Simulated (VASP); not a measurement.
VASP runs on Te2Os (atoms displaced from the space group 225 structure) share one base input (PBE GGA, plane waves, VASP's PBE PAW potentials (set 64)) and change the settings named in each case.

File KPOINTS:
```
Automatic mesh
0
Gamma
3 3 3
0 0 0
```

### INCAR
```
! general
SYSTEM  = Te2Os
PREC    = Accurate
ENCUT   = 300   ! plane-wave cut-off (eV)
LREAL   = .False.
LASPH   = .True.   ! aspherical one-centre terms

! electronic loop
EDIFF   = 1E-6
NELM    = 100   ! most electronic steps
ALGO    = Normal   ! blocked Davidson
LMAXMIX = 6   ! l cut-off of mixed one-centre charges

! smearing
ISMEAR  = -1
SIGMA   = 0.05   ! width (eV)

! functional
GGA     = PE   ! PBE

! ions
ISIF    = 2

! output
LWAVE   = .False.
LCHARG  = .False.
```

### POSCAR
```
Te2Os
4.6718290
  0.0000000000   0.7071067884   0.7071067884
  0.7071067884   0.0000000000   0.7071067884
  0.7071067884   0.7071067884   0.0000000000
Os Te
1 2
direct
  0.0010840000  -0.0107560000  -0.0046240000
  0.2548300000   0.2449900000   0.2568460000
  0.7440860000   0.7657660000   0.7477770000
```

POTCAR, in this order: Os Te (PBE.64 set). Program: vasp_std.

```csv
change,E(σ→0) (eV/atom),pressure (GPa),largest force (eV/Å),−TS (eV)
base run,-5.5009,-2.86,0.358,-0.0340
GGA = PS,-6.0894,-7.18,0.329,-0.0365
"GGA_COMPAT = .FALSE., LNONCOLLINEAR = .TRUE., LSORBIT = .TRUE., MAGMOM = 0.0 0.0 0.0 0.0 0.0 0.0 0.0 0.0 0.0, program vasp_ncl",-5.6824,-2.00,0.441,-0.0259
KPOINTS 2×2×2 Γ-centred mesh,-5.7571,-5.47,0.569,-0.0693
```
 Energies of different potentials or functionals have different zeros.  Unless said otherwise, spin-orbit coupling is left out, though it shifts the bands of the heavy elements here. At 300 eV the pressure can carry a Pulay error. The cell is metallic, and going from the 2×2×2 to the 3×3×3 mesh moves energy, pressure and force by more than spin-orbit coupling does. The 3×3×3 mesh is thus not shown to be converged, and the spin-orbit shifts may differ on a denser one.

Left out are runs that ran out of time, are held back, or changed the cell or the kind of run, fixed moments of cells without a moment, rows past the twelfth, gaps on odd meshes, pressures of charged cells and columns that move by less than the noise.

The structure was generated: Te2Os was put into an ordered model structure, which need not be its known phase. The cell was not relaxed at this level, its atoms were moved at random.
